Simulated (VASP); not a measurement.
# NaLi: screened Coulomb integrals of an active space by constrained RPA, by bond length

NaLi, molecule in box, 2 atoms in the cell. PBE, constrained RPA for the effective Coulomb interaction; PAW potentials Li_GW, Na_sv_GW (PBE set).

| Bond length | Empty bands asked for | Screened Coulomb integral, mean over all pairs of target states (eV) | Bare Coulomb integral, mean over all pairs (eV) | Screened exchange between different states, mean (eV) | Bare exchange between different states, mean (eV) | Time (s) |
|---|---|---|---|---|---|---|
| 2.529 Å, 0.90 times the bond of the free molecule (measured, or relaxed with PBE0-D4) | 202 | 4.81 | 5.70 | 0.75 | 0.85 | 38 |
| 2.669 Å, 0.95 times the bond of the free molecule (measured, or relaxed with PBE0-D4) | 205 | 4.76 | 5.63 | 0.77 | 0.87 | 37 |
| 2.810 Å, 1.00 times the bond of the free molecule (measured, or relaxed with PBE0-D4) | 208 | 4.71 | 5.57 | 0.79 | 0.90 | 37 |
| 2.951 Å, 1.05 times the bond of the free molecule (measured, or relaxed with PBE0-D4) | 210 | 4.66 | 5.50 | 0.82 | 0.93 | 38 |
| 3.091 Å, 1.10 times the bond of the free molecule (measured, or relaxed with PBE0-D4) | 213 | 4.61 | 5.44 | 0.85 | 0.96 | 38 |
| 3.372 Å, 1.20 times the bond of the free molecule (measured, or relaxed with PBE0-D4) | 219 | 4.51 | 5.32 | 0.92 | 1.04 | 39 |
| 3.653 Å, 1.30 times the bond of the free molecule (measured, or relaxed with PBE0-D4) | 224 | 4.42 | 5.20 | 1.00 | 1.13 | 44 |

## Input of the first row

INCAR.step1:
```
SYSTEM = NaLi
ENCUT = 380
PREC = Accurate
ISMEAR = -1
SIGMA = 0.02
LASPH = .True.
EDIFF = 1E-7
GGA = PE
ALGO = Normal
NELM = 150
LWAVE = .True.
LCHARG = .False.
```

INCAR.step2, as INCAR.step1 but for:
```
- NELM = 150
+ NELM = 40
+ NELMIN = 12
+ NBANDS = 207
+ LOPTICS = .True.
```

INCAR.step3:
```
SYSTEM = NaLi
ENCUT = 380
PREC = Accurate
ISMEAR = -1
SIGMA = 0.02
LASPH = .True.
GGA = PE
ALGO = CRPA
NBANDS = 208
ENCUTGW = 80
PRECFOCK = Fast
LOCALIZED_BASIS = BLOCH
LWAVE = .False.
LCHARG = .False.
NCRPA_BANDS = 5 6
NTARGET_STATES = 5 6
```

KPOINTS:
```
k-points
0
Gamma
  1 1 1
```

POSCAR:
```
NaLi
1.0
    8.0000000000      0.0000000000      0.0000000000
    0.0000000000      8.0000000000      0.0000000000
    0.0000000000      0.0000000000     10.5300000000
Li Na
1 1
Direct
    0.5000000000      0.5000000000      0.3799145300
    0.5000000000      0.5000000000      0.6200854700
```

Commands (each step's output is kept before the next begins):
```
cat potpaw_PBE.64/Li_GW/POTCAR potpaw_PBE.64/Na_sv_GW/POTCAR > POTCAR
cp INCAR.step1 INCAR
mpirun -np 4 vasp_std > vasp.out
cp INCAR.step2 INCAR
mpirun -np 4 vasp_std > vasp.out
cp INCAR.step3 INCAR
mpirun -np 4 vasp_std > vasp.out
```

VASP 6.6.1 took 38 s on 4 cores (Intel Xeon Platinum 8259CL @ 2.50GHz (Skylake/Cascade Lake)), a shared host.
